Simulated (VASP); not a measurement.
An input for Quantum ESPRESSO's pw.x (written as the equivalent of a VASP run, and not itself run):

```
&CONTROL
  calculation = 'scf'
  pseudo_dir = './pseudo'
  outdir = './out'
  tprnfor = .true.
  tstress = .true.
/
&SYSTEM
  ibrav = 0
  nat = 2
  ntyp = 1
  ecutwfc = 72
  occupations = 'smearing'
  smearing = 'gaussian'
  degauss = 0.003675
  input_dft = 'pbe'
/
&ELECTRONS
  conv_thr = 7.3e-08
  electron_maxstep = 100
/
ATOMIC_SPECIES
  Sn 118.710 Sn.upf
CELL_PARAMETERS angstrom
     0.0000000    3.3093900    3.3093900
     3.3093900    0.0000000    3.3093900
     3.3093900    3.3093900    0.0000000
ATOMIC_POSITIONS crystal
  Sn   0.0000000  0.0000000  0.0000000
  Sn   0.2500000  0.2500000  0.2500000
K_POINTS automatic
  6 6 6 0 0 0
```

Q: Translate this input to VASP (INCAR, KPOINTS, POSCAR, choice of POTCAR).

A: This is not unique; one that fits is 
File KPOINTS:
```
kpoints
0
G
  6 6 6
```

### POSCAR
```
Sn
1
    0.0000000000     3.3093900000     3.3093900000
    3.3093900000     0.0000000000     3.3093900000
    3.3093900000     3.3093900000     0.0000000000
Sn
2
Direct
  0.0000000000   0.0000000000   0.0000000000
  0.2500000000   0.2500000000   0.2500000000
```

**INCAR**
```
# general
SYSTEM   =  Sn
PREC     =  Accurate
ENCUT    =  400   # plane-wave cut-off (eV)
LREAL    =  .FALSE.   # projection in real space or not
LASPH    =  .TRUE.   # aspherical one-centre terms
ADDGRID  =  .TRUE.

# electronic loop
EDIFF    =  1E-6   # SCF stop (eV)
NELM     =  100
ALGO     =  Normal
LMAXMIX  =  4

# smearing
ISMEAR   =  0   # Gaussian
SIGMA    =  0.05

# functional
GGA      =  PE

# ions
ISIF     =  2

# output
LWAVE    =  .FALSE.
LCHARG   =  .FALSE.
```

POTCAR, in this order: Sn_d (PBE.64 set). Program: vasp_std.

Limits of the translation: the potentials are each code's own (VASP's PAW set, PseudoDojo norm-conserving files in pw.x), so ENCUT and ecutwfc are chosen apart and not converted; conv_thr bounds pw.x's estimated SCF error, while EDIFF bounds the energy change between steps.

The compound is Sn in the diamond structure, grey tin, stable below 13 °C. The cell was not relaxed at this level. The run is one of a series of settings (ADDGRID = .TRUE. against the base run), some of them coarse on purpose.
